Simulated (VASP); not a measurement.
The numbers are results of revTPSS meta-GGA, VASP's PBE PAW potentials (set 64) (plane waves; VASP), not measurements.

A VASP calculation is set up with these files.

**POSCAR**
```
Tl
1
    1.7300000000    -2.9964480000     0.0000000000
    1.7300000000     2.9964480000     0.0000000000
    0.0000000000     0.0000000000     5.5200000000
Tl
2
Direct
  0.3333330000   0.6666670000   0.2500000000
  0.6666670000   0.3333330000   0.7500000000
```

**INCAR**
```
SYSTEM=Tl
PREC=Accurate; ENCUT=520; LREAL=.FALSE.
LASPH=.TRUE.
EDIFF=1E-6; NELM=100; ALGO=Normal
LMAXMIX=4; LMIXTAU=.TRUE.
ISMEAR=1; SIGMA=0.1
METAGGA=RTPSS
IBRION=2; NSW=60; ISIF=3
EDIFFG=-0.01
LWAVE=.FALSE.; LCHARG=.FALSE.
```

KPOINTS:
```
Automatic mesh
0
Gamma
11 11 6
0 0 0
```

POTCAR, in this order: Tl_d (PBE.64 set). Program: vasp_std.

Unless said otherwise, spin-orbit coupling is left out, though it shifts the bands of the heavy elements here.

**Question.** Estimate the energy per atom (σ→0), volume per atom, band gap (on the k-mesh).

**Answer.** 
```json
{
  "energy per atom (σ→0)": "40815 meV/atom",
  "band gap (on the k-mesh)": "none (metal, semimetal or under 0.01 eV)",
  "volume_per_atom": "28.61 Å^3/atom"
}
```

### OSZICAR
```
...
DAV:   1     0.816303915121E+02   -0.22814E-03   -0.69105E-03  2222   0.691E-01    0.803E-02
DAV:   2     0.816305778632E+02    0.18635E-03   -0.28296E-04  2244   0.157E-01    0.343E-02
DAV:   3     0.816306128085E+02    0.34945E-04   -0.96406E-05  2274   0.858E-02    0.201E-02
DAV:   4     0.816306259361E+02    0.13128E-04   -0.21288E-05  2205   0.462E-02    0.233E-03
DAV:   5     0.816306125345E+02   -0.13402E-04   -0.10468E-05  2148   0.352E-02    0.949E-04
DAV:   6     0.816306105717E+02   -0.19628E-05   -0.15488E-06  1668   0.131E-02    0.452E-04
DAV:   7     0.816306107869E+02    0.21519E-06   -0.33803E-07  1091   0.571E-03
   7 F= 0.81630611E+02 E0= 0.81630543E+02  d E =-.896333E-05
```

The crystal is elemental Tl in the hcp structure. The zero of its total energy is set by the potentials, so the positive sign doesn't mean that the crystal is unbound, and only differences between like runs have a meaning. This run relaxes it. Symmetry was kept, so distortions that lower it aren't found.
